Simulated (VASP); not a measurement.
These are PBE GGA, VASP's PBE PAW potentials (set 64) (plane waves; VASP) values and carry that method's errors.

VASP ran on this input.

File KPOINTS:
```
Automatic mesh
0
Gamma
1 1 1
0 0 0
```

### INCAR
```
! general
SYSTEM   =  Zr32Se64
PREC     =  Normal
ENCUT    =  400
LREAL    =  Auto
LASPH    =  T
SYMPREC  =  1E-4

! electronic loop
EDIFF    =  1E-6
NELM     =  100
NELMIN   =  4
ALGO     =  Fast
LMAXMIX  =  4

! smearing
ISMEAR   =  0
SIGMA    =  0.05

! functional
GGA      =  PE

! output
LWAVE    =  F
LCHARG   =  F
LORBIT   =  11
LVHAR    =  T
```

### POSCAR
```
Zr32Se64
1.0
 15.2335669492   0.0000000000   0.0000000000
 -7.6167834748  13.1926570948   0.0000000000
  0.0000000000   0.0000000000  13.6740275828
Zr Se
32 64
Direct
  0.0000000000   0.0000000000   0.0000000000
  0.0000000000   0.0000000000   0.5000000000
  0.0000000000   0.2500000000   0.0000000000
  0.0000000000   0.2500000000   0.5000000000
  0.0000000000   0.5000000000   1.0000000000
  0.0000000000   0.5000000000   0.5000000000
  0.0000000000   0.7500000000   0.0000000000
  0.0000000000   0.7500000000   0.5000000000
  0.2500000000   0.0000000000   0.0000000000
  0.2500000000   0.0000000000   0.5000000000
  0.2500000000   0.2500000000   0.0000000000
  0.2500000000   0.2500000000   0.5000000000
  0.2500000000   0.5000000000   1.0000000000
  0.2500000000   0.5000000000   0.5000000000
  0.2500000000   0.7500000000   1.0000000000
  0.2500000000   0.7500000000   0.5000000000
  0.5000000000   0.0000000000   1.0000000000
  0.5000000000   0.0000000000   0.5000000000
  0.5000000000   0.2500000000   0.0000000000
  0.5000000000   0.2500000000   0.5000000000
  0.5000000000   0.5000000000   0.0000000000
  0.5000000000   0.5000000000   0.5000000000
  0.5000000000   0.7500000000   1.0000000000
  0.5000000000   0.7500000000   0.5000000000
  0.7500000000   0.0000000000   0.0000000000
  0.7500000000   0.0000000000   0.5000000000
  0.7500000000   0.2500000000   0.0000000000
  0.7500000000   0.2500000000   0.5000000000
  0.7500000000   0.5000000000   0.0000000000
  0.7500000000   0.5000000000   0.5000000000
  0.7500000000   0.7500000000   1.0000000000
  0.7500000000   0.7500000000   0.5000000000
  0.1666670000   0.0833330000   0.3848559741
  0.0833330000   0.1666670000   0.1151440259
  0.1666670000   0.0833330000   0.8848559741
  0.0833330000   0.1666670000   0.6151440259
  0.1666670000   0.3333330000   0.3848559741
  0.0833330000   0.4166670000   0.1151440259
  0.1666670000   0.3333330000   0.8848559741
  0.0833330000   0.4166670000   0.6151440259
  0.1666670000   0.5833330000   0.3848559741
  0.0833330000   0.6666670000   0.1151440259
  0.1666670000   0.5833330000   0.8848559741
  0.0833330000   0.6666670000   0.6151440259
  0.1666670000   0.8333330000   0.3848559741
  0.0833330000   0.9166670000   0.1151440259
  0.1666670000   0.8333330000   0.8848559741
  0.0833330000   0.9166670000   0.6151440259
  0.4166670000   0.0833330000   0.3848559741
  0.3333330000   0.1666670000   0.1151440259
  0.4166670000   0.0833330000   0.8848559741
  0.3333330000   0.1666670000   0.6151440259
  0.4166670000   0.3333330000   0.3848559741
  0.3333330000   0.4166670000   0.1151440259
  0.4166670000   0.3333330000   0.8848559741
  0.3333330000   0.4166670000   0.6151440259
  0.4166670000   0.5833330000   0.3848559741
  0.3333330000   0.6666670000   0.1151440259
  0.4166670000   0.5833330000   0.8848559741
  0.3333330000   0.6666670000   0.6151440259
  0.4166670000   0.8333330000   0.3848559741
  0.3333330000   0.9166670000   0.1151440259
  0.4166670000   0.8333330000   0.8848559741
  0.3333330000   0.9166670000   0.6151440259
  0.6666670000   0.0833330000   0.3848559741
  0.5833330000   0.1666670000   0.1151440259
  0.6666670000   0.0833330000   0.8848559741
  0.5833330000   0.1666670000   0.6151440259
  0.6666670000   0.3333330000   0.3848559741
  0.5833330000   0.4166670000   0.1151440259
  0.6666670000   0.3333330000   0.8848559741
  0.5833330000   0.4166670000   0.6151440259
  0.6666670000   0.5833330000   0.3848559741
  0.5833330000   0.6666670000   0.1151440259
  0.6666670000   0.5833330000   0.8848559741
  0.5833330000   0.6666670000   0.6151440259
  0.6666670000   0.8333330000   0.3848559741
  0.5833330000   0.9166670000   0.1151440259
  0.6666670000   0.8333330000   0.8848559741
  0.5833330000   0.9166670000   0.6151440259
  0.9166670000   0.0833330000   0.3848559741
  0.8333330000   0.1666670000   0.1151440259
  0.9166670000   0.0833330000   0.8848559741
  0.8333330000   0.1666670000   0.6151440259
  0.9166670000   0.3333330000   0.3848559741
  0.8333330000   0.4166670000   0.1151440259
  0.9166670000   0.3333330000   0.8848559741
  0.8333330000   0.4166670000   0.6151440259
  0.9166670000   0.5833330000   0.3848559741
  0.8333330000   0.6666670000   0.1151440259
  0.9166670000   0.5833330000   0.8848559741
  0.8333330000   0.6666670000   0.6151440259
  0.9166670000   0.8333330000   0.3848559741
  0.8333330000   0.9166670000   0.1151440259
  0.9166670000   0.8333330000   0.8848559741
  0.8333330000   0.9166670000   0.6151440259
```

POTCAR, in this order: Zr_sv Se (PBE.64 set). Program: vasp_gam. Read from the step before: WAVECAR.

The run wrote:

**OSZICAR**
```
       N       E                     dE             d eps       ncg     rms          rms(c)
DAV:   1    -0.623858576898E+03   -0.62386E+03   -0.49758E-05  1144   0.508E-03    0.772E-03
RMM:   2    -0.623858577599E+03   -0.70148E-06   -0.31420E-06   734   0.188E-03    0.330E-03
RMM:   3    -0.623858578343E+03   -0.74376E-06   -0.55031E-07   666   0.101E-03    0.133E-03
RMM:   4    -0.623858578777E+03   -0.43388E-06   -0.21885E-07   603   0.586E-04
   1 F= -.62385858E+03 E0= -.62385858E+03  d E =-.176330E-07
```

OUTCAR:
```
------------------------ aborting loop because EDIFF is reached ----------------------------------------
  FORCE on cell =-STRESS in cart. coord.  units (eV):
  Direction    XX          YY          ZZ          XY          YZ          ZX
  --------------------------------------------------------------------------------------
  Total       10.4728191     10.4728209      2.0592656     -0.0000000     -0.0000000     -0.0000000
  in kB        6.1058180      6.1058190      1.2005842     -0.0000000     -0.0000000     -0.0000000
  external PRESSURE =       4.4707404 kB  Pullay stress =       0.0000000 kB
  volume of cell :     2748.09
      direct lattice vectors                 reciprocal lattice vectors
    15.233566949  0.000000000  0.000000000     0.065644508  0.037899871  0.000000000
    -7.616783475 13.192657095  0.000000000     0.000000000  0.075799742  0.000000000
     0.000000000  0.000000000 13.674027583     0.000000000  0.000000000  0.073131343
  FREE ENERGIE OF THE ION-ELECTRON SYSTEM (eV)
  ---------------------------------------------------
  free  energy   TOTEN  =      -623.8585787768 eV

  energy  without entropy=     -623.8585787592  energy(sigma->0) =     -623.85857877

 total charge

# of ion       s       p       d       tot
------------------------------------------
    1        2.164   6.009   1.425   9.598
    2        2.164   6.009   1.425   9.598
    3        2.164   6.009   1.425   9.598
    4        2.164   6.009   1.425   9.598
    5        2.164   6.009   1.425   9.598
    6        2.164   6.009   1.425   9.598
    7        2.164   6.009   1.425   9.598
    8        2.164   6.009   1.425   9.598
    9        2.164   6.009   1.425   9.598
   10        2.164   6.009   1.425   9.598
   11        2.164   6.009   1.425   9.598
   12        2.164   6.009   1.425   9.598
   13        2.164   6.009   1.425   9.598
   14        2.164   6.009   1.425   9.598
   15        2.164   6.009   1.425   9.598
   16        2.164   6.009   1.425   9.598
   17        2.164   6.009   1.425   9.598
   18        2.164   6.009   1.425   9.598
   19        2.164   6.009   1.425   9.598
   20        2.164   6.009   1.425   9.598
   21        2.164   6.009   1.425   9.598
   22        2.164   6.009   1.425   9.598
   23        2.164   6.009   1.425   9.598
   24        2.164   6.009   1.425   9.598
   25        2.164   6.009   1.425   9.598
   26        2.164   6.009   1.425   9.598
   27        2.164   6.009   1.425   9.598
   28        2.164   6.009   1.425   9.598
   29        2.164   6.009   1.425   9.598
   30        2.164   6.009   1.425   9.598
   31        2.164   6.009   1.425   9.598
   32        2.164   6.009   1.425   9.598
   33        1.459   2.409   0.025   3.893
   34        1.459   2.409   0.025   3.893
   35        1.459   2.409   0.025   3.893
   36        1.459   2.409   0.025   3.893
   37        1.459   2.409   0.025   3.893
   38        1.459   2.409   0.025   3.893
   39        1.459   2.409   0.025   3.893
   40        1.459   2.409   0.025   3.893
   41        1.459   2.409   0.025   3.893
   42        1.459   2.409   0.025   3.893
   43        1.459   2.409   0.025   3.893
   44        1.459   2.409   0.025   3.893
   45        1.459   2.409   0.025   3.893
   46        1.459   2.409   0.025   3.893
   47        1.459   2.409   0.025   3.893
   48        1.459   2.409   0.025   3.893
   49        1.459   2.409   0.025   3.893
   50        1.459   2.409   0.025   3.893
   51        1.459   2.409   0.025   3.893
   52        1.459   2.409   0.025   3.893
   53        1.459   2.409   0.025   3.893
   54        1.459   2.409   0.025   3.893
   55        1.459   2.409   0.025   3.893
   56        1.459   2.409   0.025   3.893
   57        1.459   2.409   0.025   3.893
   58        1.459   2.409   0.025   3.893
   59        1.459   2.409   0.025   3.893
   60        1.459   2.409   0.025   3.893
   61        1.459   2.409   0.025   3.893
   62        1.459   2.409   0.025   3.893
   63        1.459   2.409   0.025   3.893
   64        1.459   2.409   0.025   3.893
   65        1.459   2.409   0.025   3.893
   66        1.459   2.409   0.025   3.893
   67        1.459   2.409   0.025   3.893
   68        1.459   2.409   0.025   3.893
   69        1.459   2.409   0.025   3.893
   70        1.459   2.409   0.025   3.893
   71        1.459   2.409   0.025   3.893
   72        1.459   2.409   0.025   3.893
   73        1.459   2.409   0.025   3.893
   74        1.459   2.409   0.025   3.893
   75        1.459   2.409   0.025   3.893
   76        1.459   2.409   0.025   3.893
   77        1.459   2.409   0.025   3.893
   78        1.459   2.409   0.025   3.893
   79        1.459   2.409   0.025   3.893
   80        1.459   2.409   0.025   3.893
   81        1.459   2.409   0.025   3.893
   82        1.459   2.409   0.025   3.893
   83        1.459   2.409   0.025   3.893
   84        1.459   2.409   0.025   3.893
   85        1.459   2.409   0.025   3.893
   86        1.459   2.409   0.025   3.893
   87        1.459   2.409   0.025   3.893
   88        1.459   2.409   0.025   3.893
...
```
(Selected blocks of OUTCAR.)

**OUTCAR**
```
 val. band max:        3.2274441943   @ k =   0.0000   0.0000   0.0000

 cond. band min:       3.6258449641   @ k =   0.0000   0.0000   0.0000


 Fermi energy:         3.4254102740

 k-point     1 :       0.0000    0.0000    0.0000
  band No.  band energies     occupation
      1     -46.3325      2.00000
      2     -46.3325      2.00000
      3     -46.3269      2.00000
      4     -46.3269      2.00000
      5     -46.3269      2.00000
      6     -46.3269      2.00000
      7     -46.3269      2.00000
      8     -46.3269      2.00000
      9     -46.3269      2.00000
     10     -46.3269      2.00000
     11     -46.3269      2.00000
     12     -46.3269      2.00000
     13     -46.3269      2.00000
     14     -46.3269      2.00000
     15     -46.3213      2.00000
     16     -46.3213      2.00000
     17     -46.3213      2.00000
     18     -46.3213      2.00000
     19     -46.3213      2.00000
     20     -46.3213      2.00000
     21     -46.3213      2.00000
     22     -46.3213      2.00000
     23     -46.3213      2.00000
     24     -46.3213      2.00000
     25     -46.3213      2.00000
     26     -46.3213      2.00000
     27     -46.3213      2.00000
     28     -46.3213      2.00000
     29     -46.3213      2.00000
     30     -46.3213      2.00000
     31     -46.3213      2.00000
     32     -46.3213      2.00000
     33     -24.4232      2.00000
     34     -24.4232      2.00000
     35     -24.4232      2.00000
     36     -24.4232      2.00000
     37     -24.4232      2.00000
     38     -24.4232      2.00000
     39     -24.3896      2.00000
     40     -24.3896      2.00000
     41     -24.3896      2.00000
     42     -24.3896      2.00000
     43     -24.3896      2.00000
     44     -24.3896      2.00000
     45     -24.3896      2.00000
     46     -24.3896      2.00000
     47     -24.3896      2.00000
     48     -24.3896      2.00000
     49     -24.3896      2.00000
     50     -24.3896      2.00000
     51     -24.3738      2.00000
...
```

The supercell is sampled at Γ alone, which is coarse: total energies, pressure and levels can be off, energies of defects by several tenths of an eV.

The cell is a supercell, built from a database entry that may be metastable or hypothetical.
